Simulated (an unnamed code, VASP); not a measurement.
# PtS2: VASP beside the unnamed code, part 2 of 2

One calculation is typed for both programs; each brings its own data sets. How far apart do they land? The cell is generated by rule, not measured, and may not be a known phase. Of the first pair: The structure shown is the start of the unnamed-code relaxation below; VASP solves that cell, so the two are compared at the walk's first step.

VASP 6.6.1 and the unnamed code.

So far: Set-up; the unnamed code: relaxation, r2SCAN with D3(BJ); VASP: single point, r2SCAN with D3(BJ), start cell, pair 1.

### 3. VASP: single point, r2SCAN with D3(BJ), start cell, pair 1 (continued)

Level of this step: r2SCAN with D3(BJ); plane waves and PAW (S, Pt); invented cell (VASP).

Numbers of over 12 decimals in the logs are rounded to 6 here.

From OUTCAR (step 3):

```text
ion  position               nearest neighbor table
   1  0.333  0.667  0.000-   3 2.40   3 2.40   3 2.40
   2  0.667  0.333  0.488-   3 2.40   3 2.40   3 2.40
   3  0.000  0.000  0.244-   1 2.40   1 2.40   2 2.40   2 2.40   1 2.40   2 2.40

  LATTYP: Found a hexagonal cell.
 ALAT       =     3.5600000000
 C/A-ratio  =     1.4157303371

 Subroutine GETGRP returns: Found 12 space group operations
 (whereof  6 operations were pure point group operations)

The static configuration has the point symmetry C_3v.
 The point group associated with its full space group is D_3d.

 Found     50 irreducible k-points:

   k-points           NKPTS =     50   k-points in BZ     NKDIM =     50   number of bands    NBANDS=     17

   dimension x,y,z NGX =    24 NGY =   24 NGZ =   36
   dimension x,y,z NGXF=    48 NGYF=   48 NGZF=   72

   ENCUT  =  440.0 eV  32.34 Ry    5.69 a.u.   6.09  6.09  8.62*2*pi/ulx,y,z

   NELECT =      22.0000    total number of electrons

 k-points in reciprocal lattice and weights: Automatic mesh
   0.00000000  0.00000000  0.00000000       0.003
   0.12500000 -0.00000000  0.00000000       0.016
   0.25000000 -0.00000000  0.00000000       0.016
   0.37500000 -0.00000000  0.00000000       0.016
   0.50000000 -0.00000000  0.00000000       0.008
   0.12500000  0.12500000  0.00000000       0.016
   0.25000000  0.12500000  0.00000000       0.031
   0.37500000  0.12500000  0.00000000       0.031
   0.25000000  0.25000000  0.00000000       0.016
[...]
0.25000000  0.25000000  0.50000000       0.016
   0.37500000  0.25000000  0.50000000       0.016

 average (electrostatic) potential at core
       1 -88.5851       2 -88.5851       3 -73.9692

 E-fermi :   6.8600

 k-point     1 :       0.0000    0.0000    0.0000
  band No.  band energies     occupation
    ...
      7       2.4951      2.00000
      8       4.2717      2.00000
      9       5.2974      2.00000
     10       5.2974      2.00000
     11       6.4937      2.00000
     12       8.5523      0.00000
     13       8.5523      0.00000
     14      11.4873      0.00000
     15      12.3926      0.00000
     16      14.9220      0.00000
    ...

 k-point     2 :       0.1250   -0.0000    0.0000
  band No.  band energies     occupation
    ...
      7       2.3483      2.00000
      8       3.8403      2.00000
      9       5.1010      2.00000
     10       5.2709      2.00000
     11       6.3000      2.00000
     12       8.1769      0.00000
     13       8.4932      0.00000
     14      12.4074      0.00000
     15      13.0981      0.00000
     16      14.6004      0.00000
    ...

 k-point     3 :       0.2500   -0.0000    0.0000
  band No.  band energies     occupation
    ...
      7       2.1725      2.00000
      8       3.2534      2.00000
      9       4.7239      2.00000
     10       4.8909      2.00000
     11       5.4373      2.00000
     12       8.1552      0.00000
     13       8.6258      0.00000
     14      12.4629      0.00000
     15      14.2956      0.00000
     16      15.4210      0.00000
    ...

 Edisp (eV)   -0.59503

  Total      -0.44621    -0.44621    -0.38065    -0.00000    -0.00000    -0.00000
  in kB     -12.92372   -12.92372   -11.02494    -0.00000    -0.00000    -0.00000
  external pressure =      -12.29 kB  Pullay stress =        0.00 kB

  energy-cutoff  :      440.00
  volume of cell :       55.32
      direct lattice vectors                 reciprocal lattice vectors
     3.560000000  0.000000000  0.000000000     0.280898876  0.162177065  0.000000000
    -1.780000000  3.083050000  0.000000000     0.000000000  0.324354130  0.000000000
     0.000000000  0.000000000  5.040000000     0.000000000  0.000000000  0.198412698

 POSITION                                       TOTAL-FORCE (eV/Angst)
 -----------------------------------------------------------------------------------
      0.00000      2.05537      0.00000         0.000000      0.000000      0.183449
      1.78000      1.02768      2.46000        -0.000000     -0.000000     -0.183449
      0.00000      0.00000      1.23000        -0.000000      0.000000     -0.000000
 -----------------------------------------------------------------------------------
    total drift:                                0.000000      0.000000      0.000037

  FREE ENERGIE OF THE ION-ELECTRON SYSTEM (eV)
  ---------------------------------------------------
  free  energy   TOTEN  =       -69.4359015857 eV

  energy  without entropy=      -69.4359015857  energy(sigma->0) =      -69.43590159

 total charge
# of ion       s       p       d       tot
------------------------------------------
    1        1.354   2.289   0.000   3.643
    2        1.354   2.289   0.000   3.643
    3        0.684   0.772   7.951   9.406
--------------------------------------------------
tot          3.393   5.350   7.951  16.693

[... 3 further parts left out ...]
```

The run ends at a pressure of -1.23 GPa, with forces up to 0.18 eV/Å.

### 4. Comparison

Known differences besides the potentials themselves: VASP keeps PBE cores, the unnamed code makes them for the functional; fixed occupations in the unnamed code, narrow Gaussian smearing in VASP; the data sets hold 30 valence electrons in the unnamed code (on its default PAW (the set named soft_2) files) and 22 in VASP; the cutoff is 500 eV in the unnamed code and 440 eV in VASP. Total energies have different zeros and are not compared.

Forces (eV/Å; atoms numbered as in POSCAR):

```csv
atom,"unnamed code x, y, z","VASP x, y, z"
S1,"0.000, 0.000, 0.178","0.000, 0.000, 0.183"
S2,"0.000, 0.000, -0.178","0.000, 0.000, -0.183"
Pt3,"0.000, 0.000, 0.000","0.000, 0.000, 0.000"
```

The forces differ by 2.7 meV/Å r.m.s., which is 3.2 % of the r.m.s. force of 0.086 eV/Å (both taken over all components).

### 5. The unnamed code: relaxation, r2SCAN with D3(BJ)

This run makes the geometry at which the two programs are then compared. The cell compared in this pair holds 55.48 Å³, against 55.32 Å³ for the pair before.

The structure compared here is the end of the unnamed-code relaxation.

This is the run of step 2 again, met here at its other cell.

### 6. VASP: single point, r2SCAN with D3(BJ), cell relaxed in part, pair 2

The same cell, functional and mesh now go to VASP, with its own data sets.

File INCAR:

```
SYSTEM = PtS2
PREC = Accurate
ENCUT = 550
EDIFF = 1E-06
NELM = 120
ISMEAR = 0
SIGMA = 0.01
LREAL = .FALSE.
ALGO = Normal
METAGGA = R2SCAN
IVDW = 12
VDW_S6 = 1
VDW_S8 = 0.78981345
VDW_A1 = 0.49484001
VDW_A2 = 5.73083694
LASPH = .TRUE.
NBANDS = 17
LORBIT = 11
LWAVE = .FALSE.
LCHARG = .FALSE.
ISIF = 2
GGA_COMPAT = .FALSE.
EFERMI = MIDGAP
LMIXTAU = .TRUE.
KPAR = 2
```

File POSCAR:

```
PtS2
1.0
    3.5600000000      0.0000000000      0.0000000000
   -1.7800000000      3.0830504375      0.0000000000
    0.0000000000      0.0000000000      5.0551652964
S Pt
2 1
Direct
    0.3333333333      0.6666666667      0.0031656995
    0.6666666667      0.3333333333      0.4849295385
    0.0000000000      0.0000000000      0.2440476190
```

File KPOINTS:

```
Automatic mesh
0
Gamma
8 8 6
0 0 0
```

Potentials, in the order of the species: S and Pt (PBE family, release 64).

Command:

```sh
$ mpirun -np 2 vasp_std
```

The program printed:

```text
[banner, memory and clock lines left out]
running    2 mpi-ranks, on    1 nodes
[...]
[... a notice as in an earlier step ...]

 LDA part: xc-table for (None), standard interpolation
 POSCAR, INCAR and KPOINTS ok, starting setup
[...]
entering main loop
       N       E                     dE             d eps       ncg     rms          rms(c)
DAV:   1     0.571840801615E+02    0.57184E+02   -0.11123E+04  1700   0.125E+03
DAV:   2    -0.707404002801E+02   -0.12792E+03   -0.12471E+03  2151   0.236E+02
DAV:   3    -0.758548466850E+02   -0.51144E+01   -0.50864E+01  2229   0.494E+01
DAV:   4    -0.759035191729E+02   -0.48672E-01   -0.48653E-01  2222   0.522E+00
[...]
DAV:  14    -0.688451030243E+02   -0.26853E-04   -0.98437E-05  1885   0.978E-02    0.726E-03
DAV:  15    -0.688451344605E+02   -0.31436E-04   -0.26555E-05  1892   0.516E-02    0.472E-03
DAV:  16    -0.688451344674E+02   -0.69554E-08   -0.36005E-06  2047   0.228E-02
   1 F= -.69438143E+02 E0= -.69438143E+02  d E =0.000000E+00
```

Parts of OUTCAR (step 6):

```text
 Edisp (eV)   -0.59301

  Total      -0.18603    -0.18603    -0.02643     0.00000     0.00000     0.00000
  in kB      -5.37176    -5.37176    -0.76320     0.00000     0.00000     0.00000
  external pressure =       -3.84 kB  Pullay stress =        0.00 kB

 POSITION                                       TOTAL-FORCE (eV/Angst)
 -----------------------------------------------------------------------------------
     -0.00000      2.05537      0.01600         0.000000      0.000000      0.006048
      1.78000      1.02768      2.45140        -0.000000      0.000000     -0.006048
      0.00000      0.00000      1.23370         0.000000      0.000000      0.000000
 -----------------------------------------------------------------------------------
    total drift:                               -0.000000      0.000000     -0.000002

  FREE ENERGIE OF THE ION-ELECTRON SYSTEM (eV)
  ---------------------------------------------------
  free  energy   TOTEN  =       -69.4381432345 eV

  energy  without entropy=      -69.4381432345  energy(sigma->0) =      -69.43814323

[... 1 part as in an earlier step ...]

[... 2 further parts left out ...]
[key lines of the parts left out:]
E-fermi :   6.8120
```

The run ends at a pressure of -0.38 GPa, with forces up to 0.0060 eV/Å.

### 7. Comparison

What differs besides the data sets and the points named for the pairs above, as far as they apply: the data sets hold 30 valence electrons in the unnamed code (on its default PAW (the set named soft_2) files) and 22 in VASP; the cutoff is 500 eV in the unnamed code and 550 eV in VASP; the unnamed code's pressure holds a Pulay correction, VASP's none. Total energies have different zeros and are not compared.

Compared:

```csv
quantity,unnamed code,VASP,difference
pressure (GPa),-0.32,-0.38,+0.07
gap on the k mesh (eV),0.812,0.801,+0.011
```

The largest component of a force difference here is 5 meV/Å. A gap on the mesh is an upper bound, since the band edges may lie between its points; neither run holds spin-orbit coupling, which can move the band edges of a compound of Pt.

### 8. Outcome

| Quantity | Value |
| --- | --- |
| r.m.s. force difference (single point, r2SCAN with D3(BJ), start cell, pair 1) | 2.7 meV/Å |
| difference in gap on the k mesh (single point, r2SCAN with D3(BJ), cell relaxed in part, pair 2) | 0.011 eV |

**Reading.** The r.m.s. force difference is 2.7 meV/Å (single point, r2SCAN with D3(BJ), start cell, pair 1), within the 12 meV/Å picked in this series as the mark of a large difference. The data sets hold unlike numbers of valence electrons (30 in the unnamed code and 22 in VASP), so part of the differences may come from the potentials. Such differences can come from data sets, numerical settings and the points named under the comparisons, not from the functional's error against experiment.

[Lines on the potential files, build, host, timing and source positions are cut from VASP's logs without a mark.]

[Logs are printed without paths, hosts, clocks, repeated set-up lines and the standing remarks that a program may print on its own settings, such as how far it seeks lower states.]

[Hosts, paths, dates, database ids (printed as entryN), source tags and the programs' standing remarks are cut or masked in the printed files.]

[VASP runs that did not converge can be left out without a line of their own.]
